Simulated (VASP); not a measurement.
# Lu4Pd3Pb2 (a cell with a defect) in VASP: notebook

The runs below take Lu4Pd3Pb2 (a cell with a defect) through single point, with LDA.

Everything below comes from runs of VASP 6.6.1. Logs are shortened: lines on timing, memory, paths and dates and some standing lists are left out, and cuts for length are marked.

## Step 1: Starting point

The cell holds a defect, 9 atoms: a = 7.509 Å, b = 7.532 Å, c = 3.471 Å, α = 89.61°, β = 90.07°, γ = 89.73°.

The cell was built by a generator and needn't be a form met in nature.

## Step 2: Single point, LDA

INCAR

```
SYSTEM = Lu4Pd3Pb2
PREC = Accurate
ENCUT = 520
EDIFF = 1E-7
ISMEAR = 0
SIGMA = 0.1
LREAL = .FALSE.
LASPH = .TRUE.
NELM = 100
ALGO = Fast
ISIF = 2
LWAVE = .FALSE.
LCHARG = .FALSE.
GGA = CA
NBANDS = 89
```

KPOINTS

```
Automatic mesh
0
G
  2 2 4
  0 0 0
```

POSCAR

```
Lu4Pd3Pb2
1.0
    7.5090670000      0.0176820000     -0.0046610000
    0.0176820000      7.5322930000      0.0253480000
   -0.0021570000      0.0117300000      3.4710500000
Pd Lu Pb
3 4 2
Direct
    0.1232576092      0.4057115022      0.9719224813
    0.6486631965      0.1288543575      0.0439524694
    0.8446184851      0.6531609058      0.9758855229
    0.1861866884      0.6732916682      0.4554754956
    0.3390827232      0.1558575911      0.5010483244
    0.8465176503      0.3498781194      0.5226228110
    0.6241074429      0.8453390475      0.4250760751
    0.9872595687      0.0193827053      0.0171407223
    0.5038402489      0.5196624462      0.9545005101
```

Potentials or basis: VASP PAW PBE potentials, release 64 (Pd, Lu, Pb_d).

Command:

```bash
> cat potpaw_PBE.64/Pd/POTCAR potpaw_PBE.64/Lu/POTCAR potpaw_PBE.64/Pb_d/POTCAR > POTCAR
> mpirun -np 1 vasp_std > vasp.out
```

OUTCAR:

```text
SYSTEM = Lu4Pd3Pb2
   PREC = Accurate
   ENCUT = 520
   EDIFF = 1E-7
   ISMEAR = 0
   LREAL = .FALSE.
   LASPH = .TRUE.
   NELM = 100
   ISIF = 2
   GGA = CA

 ion  position               nearest neighbor table
   1  0.123  0.406  0.972-   6 2.63   4 2.67   4 2.73   3 2.80   6 2.86   5 2.98   9 2.99   5 3.08
                             8 3.09
   2  0.649  0.129  0.044-   7 2.51   8 2.67   6 2.79   5 2.82   6 2.87   5 3.00   7 3.05   9 3.15

   3  0.845  0.653  0.976-   7 2.70   9 2.75   6 2.78   1 2.80   7 2.90   6 2.96   8 2.97   4 3.06
                             4 3.14
   4  0.186  0.673  0.455-   1 2.67   1 2.73   3 3.06   3 3.14   9 3.16   9 3.17   8 3.35   7 3.54
                             6 3.54   8 3.59
   5  0.339  0.156  0.501-   2 2.82   1 2.98   2 3.00   1 3.08   7 3.18   8 3.30   8 3.36   9 3.41
                             9 3.55
   6  0.847  0.350  0.523-   1 2.63   3 2.78   2 2.79   1 2.86   2 2.87   3 2.96   8 3.19   8 3.23
                             9 3.24   9 3.47   4 3.54
   7  0.624  0.845  0.425-   2 2.51   3 2.70   3 2.90   2 3.05   9 3.09   5 3.18   9 3.19   8 3.34
                             4 3.54   8 3.67
   8  0.987  0.019  0.017-   2 2.67   3 2.97   1 3.09   6 3.19   6 3.23   5 3.30   7 3.34   4 3.35
                             5 3.36   4 3.59   7 3.67
   9  0.504  0.520  0.955-   3 2.75   1 2.99   7 3.09   2 3.15   4 3.16   4 3.17   7 3.19   6 3.24
                             5 3.41   6 3.47   5 3.55

  LATTYP: Found a triclinic cell.
 ALAT       =     8.2723711048
 B/A-ratio  =     0.4195980144
 C/A-ratio  =     0.9077311897
 COS(alpha) =     0.0012341735
 COS(beta)  =     0.0047975067
 COS(gamma) =     0.4134581546

  Lattice vectors:

 A1 = (  -0.0198390000,  -7.5205630000,   3.4457020000)
 A2 = (  -0.0021570000,   0.0117300000,   3.4710500000)
 A3 = (  -7.5090670000,  -0.0176820000,   0.0046610000)

Analysis of symmetry for initial positions (statically):
=====================================================================
 Subroutine PRICEL returns:
 Original cell was already a primitive cell.

 Routine SETGRP: Setting up the symmetry group for a
 triclinic supercell.

 Subroutine GETGRP returns: Found  1 space group operations
 (whereof  1 operations were pure point group operations)
 out of a pool of  2 trial point group operations.

The static configuration has the point symmetry C_1 .

Analysis of symmetry for dynamics (positions and initial velocities):
[... 118 lines left out ...]
   ISIF   =      2    stress and relaxation
   ISYM   =      2    0-nonsym 1-usesym 2-fastsym
   POTIM  = 0.5000    time-step for ionic-motion
   TEBEG  =    0.0;   TEEND  =   0.0 temperature during run
   PSTRESS=    0.0 pullay stress
   NELECT =     158.0000    total number of electrons
   NUPDOWN=      -1.0000    fix difference up-down
   EMIN   =  10.00;   EMAX   =-10.00  energy-range for DOS
   EFERMI =   0.00;   METHOD = LEGACY
   ISMEAR =     0;   SIGMA  =   0.10  broadening in eV -4-tet -1-fermi 0-gaus
   EFERMI_NEDOS =   21; number of points for ismear=-14 and -15
   IALGO  =     68    algorithm
   IMIX   =      4    mixing-type and parameters
     AMIX     =   0.40;   BMIX     =  1.00
     AMIX_MAG =   1.60;   BMIX_MAG =  1.00
  volume/ion in A,a.u.               =      21.81       147.20
  Fermi-wavevector in a.u.,A,eV,Ry     =   1.522784  2.877645 31.550163  2.318872
  Thomas-Fermi vector in A             =   2.631316
   LORBIT       =      0    0 simple, 1 ext, 2 COOP (PROOUT), +10 PAW based schemes
   GGA     = CA    functional components
   LHFCALC =     F    Hartree Fock is set to
   AEXX    =    0.0000 exact exchange contribution
   IVDW    =     0    specifies the selected vdW correction
   LEPSILON=     F    determine dielectric tensor
   LRPA    =     F    only Hartree local field effects (RPA)
 non-spin polarized calculation
 RMM-DIIS sequential band-by-band and
 Gauss-broadening in eV      SIGMA  =   0.10
  energy-cutoff  :      520.00
  volume of cell :      196.32
 maximum number of plane-waves:      5326
 NGX is ok and might be reduce to    56
   NGX = 27   NGY = 29   NGZ = 13

 number of electron     158.0000007 magnetization

 Free energy of the ion-electron system (eV)
  ---------------------------------------------------
  ext. energy  EPLUGINS =         0.00000000
  ---------------------------------------------------
  free energy    TOTEN  =       -54.11515926 eV

  energy without entropy =      -54.08272794  energy(sigma->0) =      -54.09894360

 E-fermi :   5.8359     XC(G=0): -11.9566

 val. band max:        5.7894683432   @ k =   0.5000   0.5000   0.2500
 cond. band min:       5.8866426215   @ k =   0.5000   0.5000  -0.0000
 fundamental gap:      0.0971742783
 Fermi energy:         5.8359067583

 k-point     1 :       0.0000    0.0000    0.0000
  band No.  band energies     occupation
      1     -50.2371      2.00000
      2     -50.0787      2.00000
      3     -49.9229      2.00000
      4     -49.7898      2.00000
      5     -21.1972      2.00000
      6     -21.1129      2.00000
[... 1093 lines left out ...]
     88       8.6415      0.00000
     89       8.7805      0.00000

------------------------ aborting loop because EDIFF is reached ----------------------------------------

  FORCE on cell =-STRESS in cart. coord.  units (eV):
  Direction    XX          YY          ZZ          XY          YZ          ZX
  --------------------------------------------------------------------------------------
  -------------------------------------------------------------------------------------
  Total        0.6461094      0.2232696      3.4805678     -0.7992865      0.2498873     -0.0341305
  in kB        5.2729067      1.8221056     28.4049572     -6.5229867      2.0393336     -0.2785391
  external PRESSURE =      11.8333232 kB  Pullay stress =       0.0000000 kB

 VOLUME and BASIS-vectors are now :
 -----------------------------------------------------------------------------
  energy-cutoff  :      520.00
  volume of cell :      196.32
      direct lattice vectors                 reciprocal lattice vectors
     7.509067000  0.017682000 -0.004661000     0.133173126 -0.000312905  0.000083815
     0.017682000  7.532293000  0.025348000    -0.000312905  0.132763942 -0.000448854
    -0.002157000  0.011730000  3.471050000     0.000181113 -0.000969954  0.288100652

 POSITION                                       TOTAL-FORCE (eV/Angst)
 -----------------------------------------------------------------------------------
      0.93063      3.06952      3.38330         0.808673     -0.674929      0.346426
      4.87304      0.98255      0.15280        -1.370437      0.958070     -1.209255
      6.35174      4.94618      3.39997         0.929707      0.217652     -0.111207
      1.40901      5.08006      1.59718        -0.588042      0.830180      0.228234
      2.54787      1.18584      1.74153        -0.563009      1.013855      0.201164
      6.36162      2.65648      1.81897        -0.668482      0.156028     -0.570858
      4.70049      6.38336      1.49398         0.687878     -1.029317      1.099867
      7.41370      0.16365      0.05539         1.208302     -0.709401     -0.106165
      3.79050      3.93436      3.32394        -0.444591     -0.762139      0.121793
 -----------------------------------------------------------------------------------
    total drift:                                0.004350     -0.001307     -0.000894

  FREE ENERGIE OF THE ION-ELECTRON SYSTEM (eV)
  ---------------------------------------------------
  free  energy   TOTEN  =       -54.1151592564 eV

  energy  without entropy=      -54.0827279393  energy(sigma->0) =      -54.09894360
```

It took 31 min on 1 thread of Intel Xeon Platinum 8488C (Sapphire Rapids), shared host; peak memory 0.33 GiB.

What came out:

- Free energy: -54.1152 eV
- Pressure: 1.2 GPa
- Largest force: 2.064 eV/Å
- Band gap on the k mesh: none (metal or under the smearing width)

Forces in eV/Å, atoms in the order of the input:
```
Pd   0.809 -0.675  0.346
Pd  -1.370  0.958 -1.209
Pd   0.930  0.218 -0.111
Lu  -0.588  0.830  0.228
Lu  -0.563  1.014  0.201
Lu  -0.668  0.156 -0.571
Lu   0.688 -1.029  1.100
Pb   1.208 -0.709 -0.106
Pb  -0.445 -0.762  0.122
```

Stress tensor (GPa, compression positive):
```
 0.53 -0.65 -0.03
-0.65  0.18  0.20
-0.03  0.20  2.84
```

Caveat: the k mesh is coarse (spacing up to 0.45 Å⁻¹), so the values aren't converged; the PAW data sets were made with another functional, which shifts forces and pressure a little. The run has no spin-orbit coupling, so splittings on Lu, Pb are missing.

## Step 3: Single point, LDA

INCAR

```
SYSTEM = Lu4Pd3Pb2
  ALGO = Fast
  EDIFF = 1E-6
  ENCUT = 520
  GGA = CA
  ISIF = 2
  ISMEAR = 0
  LASPH = .TRUE.
  LCHARG = .FALSE.
  LREAL = .FALSE.
  LWAVE = .FALSE.
  NBANDS = 89
  NELM = 100
  PREC = Accurate
  SIGMA = 0.1
```

KPOINTS

```
k-points
0
G
  2 2 4
  0 0 0
```

POSCAR

```
Lu4Pd3Pb2
1.0
    7.5090670000      0.0176820000     -0.0046610000
    0.0176820000      7.5322930000      0.0253480000
   -0.0021570000      0.0117300000      3.4710500000
Pd Lu Pb
3 4 2
Direct
    0.1315394949      0.4122647358      0.9487924458
    0.6447897565      0.1319427576      0.0516895118
    0.8469998082      0.6506678012      0.9510507595
    0.1905009884      0.6658164761      0.4629820397
    0.3350605248      0.1538818686      0.5066614193
    0.8390081015      0.3539172134      0.5285174582
    0.6247187116      0.8456518582      0.4230308496
    0.9944469370      0.0230961983      0.0037388326
    0.4960331696      0.5148426076      0.9502789589
```

Potentials or basis: VASP PAW PBE potentials, release 64 (Pd, Lu, Pb_d).

Command:

```bash
> cat potpaw_PBE.64/Pd/POTCAR potpaw_PBE.64/Lu/POTCAR potpaw_PBE.64/Pb_d/POTCAR > POTCAR
> mpirun -np 1 vasp_std > vasp.out
```

It took 28 min on 1 thread of Intel Xeon Platinum 8488C (Sapphire Rapids), shared host; peak memory 0.33 GiB.

Results (log left out):

* Free energy: -54.0575 eV
* Pressure: 0.4 GPa
* Largest force: 1.775 eV/Å
* Band gap on the k mesh: none (metal or under the smearing width)

Forces on the atoms (eV/Å):
```
Pd   0.113 -1.303  0.815
Pd  -0.971  0.757 -1.278
Pd   0.615  0.449  0.297
Lu  -0.750  1.555 -0.243
Lu  -0.377  0.913  0.095
Lu  -0.423 -0.054 -0.804
Lu   0.846 -1.196  0.916
Pb   0.617 -0.619 -0.047
Pb   0.330 -0.501  0.249
```

Stress tensor (GPa, compression positive):
```
-0.73 -0.63 -0.08
-0.63 -0.22  0.01
-0.08  0.01  2.28
```

Levels at points of the mesh, in eV from the Fermi level:
```csv
k point,band 76,band 77,band 78,band 79,band 80,band 81,band 82,band 83
"(0.00, 0.00, 0.00)",-1.57,-1.17,-0.43,0.73,1.21,1.39,1.64,1.79
"(0.50, 0.00, 0.00)",-0.68,-0.38,-0.19,0.45,0.90,1.10,1.27,1.79
"(0.00, 0.50, 0.00)",-0.66,-0.42,-0.06,0.10,0.76,1.18,1.40,1.82
"(0.50, 0.50, 0.00)",-0.89,-0.72,-0.22,0.01,0.69,0.87,1.17,1.88
"(0.00, 0.00, 0.50)",-1.20,-0.85,-0.43,-0.30,-0.11,0.11,0.18,0.91
"(0.50, 0.00, 0.50)",-1.26,-1.15,-0.76,-0.60,-0.43,0.26,0.45,0.97
"(0.00, 0.50, 0.50)",-1.26,-1.11,-0.65,-0.29,-0.20,0.26,0.41,0.86
"(0.50, 0.50, 0.50)",-1.34,-1.16,-1.03,-0.67,-0.03,0.14,0.36,0.59
```

Caveat: the k mesh is coarse (spacing up to 0.45 Å⁻¹), so the values aren't converged; the PAW data sets were made with another functional, which shifts forces and pressure a little. The run has no spin-orbit coupling, so splittings on Lu, Pb are missing.
